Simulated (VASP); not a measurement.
# CmNiC2 (Amm2) in VASP: further runs, part 2 of 2

VASP 6.6.1.

## (3) Single point, PBE+U, collinear spin

The input, INCAR:

```
PREC     = Accurate       # precision mode
ENCUT    = 520            # plane-wave cutoff, eV
EDIFF    = 1E-7           # SCF threshold, eV
ISMEAR   = 0              # smearing method
SIGMA    = 0.05           # smearing width, eV
LREAL    = False          # projectors in reciprocal space
LASPH    = True           # aspherical terms in the spheres
NELM     = 150            # most SCF steps
ALGO     = Normal         # electronic algorithm
ISIF     = 2              # what is computed and relaxed
LWAVE    = False          # write WAVECAR
LCHARG   = True           # write CHGCAR
ISPIN    = 2              # spin polarisation
MAGMOM   = 7.42 0.12 0 0  # initial moments
LORBIT   = 11             # projections on sites
LMAXMIX  = 6              # l up to which the mixer works
LDAU     = True           # DFT+U
LDAUTYPE = 2            
LDAUL    = 3 -1 -1        # shell
LDAUU    = 4 0 0          # U, eV
LDAUJ    = 0 0 0        
LDAUPRINT= 1            
GGA      = PE             # functional
LELF     = True           # ELF
LVHAR    = True         
NBANDS   = 30             # bands
```

The input, KPOINTS:

```
regular mesh
0
Gamma
  8 8 8
```

The input, POSCAR:

```
CmNiC2
1.0
    3.7733943024      0.0000000000      0.0000000000
    0.0000000000      2.2675877932      3.0499795466
    0.0000000000     -2.2675877932      3.0499795466
Cm Ni C
1 1 2
Direct
    0.0000000000      0.0065367481      0.0065367481
    0.5000000000      0.3922883520      0.3922883520
    0.5000000000      0.5510121751      0.8529627248
    0.5000000000      0.8529627248      0.5510121751
```

Potentials or basis: VASP PAW PBE potentials, release 64 (Cm, Ni, C).

Run with:

```console
cat potpaw_PBE.64/Cm/POTCAR potpaw_PBE.64/Ni/POTCAR potpaw_PBE.64/C/POTCAR > POTCAR
mpirun -np 1 vasp_std > vasp.out
```

OUTCAR:

```text
PREC = Accurate
   ENCUT = 520
   EDIFF = 1E-7
   ISMEAR = 0
   LREAL = False
   LASPH = True
   NELM = 150
   ISIF = 2
   ISPIN = 2
   LORBIT = 11
   GGA = PE

 ion  position               nearest neighbor table
   1  0.000  0.007  0.007-   3 2.73   4 2.73   3 2.73   4 2.73   3 2.74   4 2.74   3 2.74   4 2.74
                             2 3.02   2 3.02   2 3.03   2 3.03   2 3.03   2 3.03
   2  0.500  0.392  0.392-   3 1.96   4 1.96   3 2.01   4 2.01   1 3.02   1 3.02   1 3.03   1 3.03
                             1 3.03   1 3.03
   3  0.500  0.551  0.853-   4 1.37   2 1.96   2 2.01   1 2.73   1 2.73   1 2.74   1 2.74
   4  0.500  0.853  0.551-   3 1.37   2 1.96   2 2.01   1 2.73   1 2.73   1 2.74   1 2.74

  LATTYP: Found a base centered orthorhombic cell.
 ALAT       =     4.5351755864
 B/A-ratio  =     1.3450326183
 C/A-ratio  =     0.8320282711

  Lattice vectors:

 A1 = (   0.0000000000,   2.2675877932,  -3.0499795466)
 A2 = (   0.0000000000,   2.2675877932,   3.0499795466)
 A3 = (   3.7733943024,   0.0000000000,   0.0000000000)

Analysis of symmetry for initial positions (statically):
=====================================================================
 Subroutine PRICEL returns:
 Original cell was already a primitive cell.

 Routine SETGRP: Setting up the symmetry group for a
 base centered orthorhombic supercell.

 Subroutine GETGRP returns: Found  4 space group operations
 (whereof  4 operations were pure point group operations)
 out of a pool of  8 trial point group operations.

The static configuration has the point symmetry C_2v.

Analysis of symmetry for dynamics (positions and initial velocities):
=====================================================================
 Subroutine PRICEL returns:
 Original cell was already a primitive cell.

 Routine SETGRP: Setting up the symmetry group for a
 base centered orthorhombic supercell.

 Subroutine GETGRP returns: Found  4 space group operations
 (whereof  4 operations were pure point group operations)
 out of a pool of  8 trial point group operations.

The dynamic configuration has the point symmetry C_2v.

Analysis of structural, dynamic, and magnetic symmetry:
=====================================================================
[... 185 lines left out ...]
  o =  0.0060  v =  0.0000  0.0000  0.0000 -0.7697  0.0000 -0.6384  0.0000  0.0000  0.0000  0.0000  0.0000  0.0000  0.0000  0.0000      0.0000  0.0000  0.0000  0.0000  0.0000  0.0000  0.0000  0.0000  0.0000  0.0000  0.0000  0.0000  0.0000  0.0000
  o =  0.0083  v =  0.0000  0.0000  0.0000  0.0000  0.5570  0.0000 -0.8305  0.0000  0.0000  0.0000  0.0000  0.0000  0.0000  0.0000      0.0000  0.0000  0.0000  0.0000  0.0000  0.0000  0.0000  0.0000  0.0000  0.0000  0.0000  0.0000  0.0000  0.0000
  o =  0.0120  v =  0.0000  0.0000  0.0000 -0.6384  0.0000  0.7697  0.0000  0.0000  0.0000  0.0000  0.0000  0.0000  0.0000  0.0000      0.0000  0.0000  0.0000  0.0000  0.0000  0.0000  0.0000  0.0000  0.0000  0.0000  0.0000  0.0000  0.0000  0.0000
  o =  0.0134  v = -0.9719  0.0000  0.2353  0.0000  0.0000  0.0000  0.0000  0.0000  0.0000  0.0000  0.0000  0.0000  0.0000  0.0000      0.0000  0.0000  0.0000  0.0000  0.0000  0.0000  0.0000  0.0000  0.0000  0.0000  0.0000  0.0000  0.0000  0.0000
  o =  0.0198  v =  0.0000  1.0000  0.0000  0.0000  0.0000  0.0000  0.0000  0.0000  0.0000  0.0000  0.0000  0.0000  0.0000  0.0000      0.0000  0.0000  0.0000  0.0000  0.0000  0.0000  0.0000  0.0000  0.0000  0.0000  0.0000  0.0000  0.0000  0.0000
  o =  0.0218  v =  0.0000  0.0000  0.0000  0.0000 -0.8305  0.0000 -0.5570  0.0000  0.0000  0.0000  0.0000  0.0000  0.0000  0.0000      0.0000  0.0000  0.0000  0.0000  0.0000  0.0000  0.0000  0.0000  0.0000  0.0000  0.0000  0.0000  0.0000  0.0000
  o =  0.9881  v =  0.0000  0.0000  0.0000  0.0000  0.0000  0.0000  0.0000 -0.0068  0.0000 -1.0000  0.0000  0.0000  0.0000  0.0000      0.0000  0.0000  0.0000  0.0000  0.0000  0.0000  0.0000  0.0000  0.0000  0.0000  0.0000  0.0000  0.0000  0.0000
  o =  0.9885  v =  0.0000  0.0000  0.0000  0.0000  0.0000  0.0000  0.0000  0.0000  0.0000  0.0000 -0.7303  0.0000 -0.6831  0.0000      0.0000  0.0000  0.0000  0.0000  0.0000  0.0000  0.0000  0.0000  0.0000  0.0000  0.0000  0.0000  0.0000  0.0000
  o =  0.9889  v =  0.0000  0.0000  0.0000  0.0000  0.0000  0.0000  0.0000  0.0000  1.0000  0.0000  0.0000  0.0000  0.0000  0.0000      0.0000  0.0000  0.0000  0.0000  0.0000  0.0000  0.0000  0.0000  0.0000  0.0000  0.0000  0.0000  0.0000  0.0000
  o =  0.9892  v =  0.0000  0.0000  0.0000  0.0000  0.0000  0.0000  0.0000  0.0000  0.0000  0.0000  0.0000  0.5036  0.0000 -0.8639      0.0000  0.0000  0.0000  0.0000  0.0000  0.0000  0.0000  0.0000  0.0000  0.0000  0.0000  0.0000  0.0000  0.0000
  o =  0.9925  v =  0.0000  0.0000  0.0000  0.0000  0.0000  0.0000  0.0000 -1.0000  0.0000  0.0068  0.0000  0.0000  0.0000  0.0000      0.0000  0.0000  0.0000  0.0000  0.0000  0.0000  0.0000  0.0000  0.0000  0.0000  0.0000  0.0000  0.0000  0.0000
  o =  0.9925  v =  0.0000  0.0000  0.0000  0.0000  0.0000  0.0000  0.0000  0.0000  0.0000  0.0000  0.0000 -0.8639  0.0000 -0.5036      0.0000  0.0000  0.0000  0.0000  0.0000  0.0000  0.0000  0.0000  0.0000  0.0000  0.0000  0.0000  0.0000  0.0000
  o =  0.9927  v =  0.0000  0.0000  0.0000  0.0000  0.0000  0.0000  0.0000  0.0000  0.0000  0.0000 -0.6831  0.0000  0.7303  0.0000      0.0000  0.0000  0.0000  0.0000  0.0000  0.0000  0.0000  0.0000  0.0000  0.0000  0.0000  0.0000  0.0000  0.0000

 number of electron      36.0000002 magnetization      -7.2655993

 Free energy of the ion-electron system (eV)
  ---------------------------------------------------
  ext. energy  EPLUGINS =         0.00000000
  ---------------------------------------------------
  free energy    TOTEN  =       -41.90879715 eV

  energy without entropy =      -41.90598740  energy(sigma->0) =      -41.90739228

 E-fermi :   9.9095     XC(G=0): -12.0075

 val. band max:        9.9014271481   @ k =   0.2500  -0.2500   0.2500
 cond. band min:       9.9096738147   @ k =   0.2500  -0.1250   0.1250
 fundamental gap:      0.0082466666
 Fermi energy:         9.9095447905

 spin component 1

 k-point     1 :       0.0000    0.0000    0.0000
  band No.  band energies     occupation
      1     -38.4816      1.00000
      2      -9.3067      1.00000
      3      -9.2373      1.00000
      4      -9.1737      1.00000
      5      -5.8476      1.00000
      6       1.7674      1.00000
[... 1577 lines left out ...]
     29      16.2678      0.00000
     30      17.4201      0.00000

 [... further k-points ...]
[... 5 lines left out ...]
  --------------------------------------------------------------------------------------
  -------------------------------------------------------------------------------------
  Total       -0.2271976     -0.0265882     -0.0062456      0.0000000      0.0000000      0.0000000
  in kB       -6.9741481     -0.8161628     -0.1917159      0.0000000      0.0000000      0.0000000
  external PRESSURE =      -2.6606756 kB  Pullay stress =       0.0000000 kB

 VOLUME and BASIS-vectors are now :
 -----------------------------------------------------------------------------
  energy-cutoff  :      520.00
  volume of cell :       52.19
      direct lattice vectors                 reciprocal lattice vectors
     3.773394302  0.000000000  0.000000000     0.265013386  0.000000000  0.000000000
     0.000000000  2.267587793  3.049979547     0.000000000  0.220498629  0.163935526
     0.000000000 -2.267587793  3.049979547     0.000000000 -0.220498629  0.163935526

 POSITION                                       TOTAL-FORCE (eV/Angst)
 -----------------------------------------------------------------------------------
      0.00000      0.00000      0.03987         0.000000      0.000000      0.012965
      1.88670      0.00000      2.39294         0.000000      0.000000     -0.026469
      1.88670     -0.68470      4.28209         0.000000     -0.037534      0.006752
      1.88670      0.68470      4.28209         0.000000      0.037534      0.006752
 -----------------------------------------------------------------------------------
    total drift:                                0.000000      0.000001     -0.000268

  FREE ENERGIE OF THE ION-ELECTRON SYSTEM (eV)
  ---------------------------------------------------
  free  energy   TOTEN  =       -41.9087971550 eV

  energy  without entropy=      -41.9059874003  energy(sigma->0) =      -41.90739228

 total charge

# of ion       s       p       d       f       tot
--------------------------------------------------
    1        2.149   6.276   0.778   7.000  16.203
    2        0.505   0.669   8.413   0.000   9.588
    3        0.873   1.577   0.000   0.000   2.450
    4        0.873   1.577   0.000   0.000   2.450
--------------------------------------------------
tot          4.400  10.098   9.191   7.000  30.690

 magnetization (x)

# of ion       s       p       d       f       tot
--------------------------------------------------
    1       -0.022   0.088  -0.167  -6.831  -6.932
    2        0.005  -0.013  -0.072   0.000  -0.079
    3        0.004   0.013   0.000   0.000   0.018
    4        0.004   0.013   0.000   0.000   0.018
--------------------------------------------------
tot         -0.008   0.102  -0.239  -6.831  -6.976
```

Wall time 17 min (1 thread of Intel Xeon Platinum 8259CL at 2.50GHz (Skylake/Cascade Lake), shared host); peak memory 0.41 GiB.

Results:

```yaml
Free_energy: -41.9088 eV
Pressure: -0.3 GPa
Largest_force: 0.038 eV/Å
Net_moment: -7.27 μB per cell
Site_moments: Cm -6.93; Ni -0.08; C +0.02 μB
Valence_electrons_inside_the_program's_atomic_spheres: Cm 16.20; Ni 9.59; C 2.45
```

Forces in eV/Å, atoms in the order of the input:
```
Cm   0.000  0.000  0.013
Ni   0.000  0.000 -0.026
C    0.000 -0.038  0.007
C    0.000  0.038  0.007
```

Eigenvalues of the final occupation matrices:
| site | spin | trace | eigenvalues |
| --- | --- | --- | --- |
| site 1 f | 1 | 0.09 | 0.01 0.01 0.01 0.01 0.01 0.02 0.02 |
| site 1 f | 2 | 6.93 | 0.99 0.99 0.99 0.99 0.99 0.99 0.99 |

Caveat: the magnetic or orbital state may not be the lowest; spin-orbit coupling is left out, which moves the levels of the heavy elements; the U is typed as a test and isn't derived for this compound.
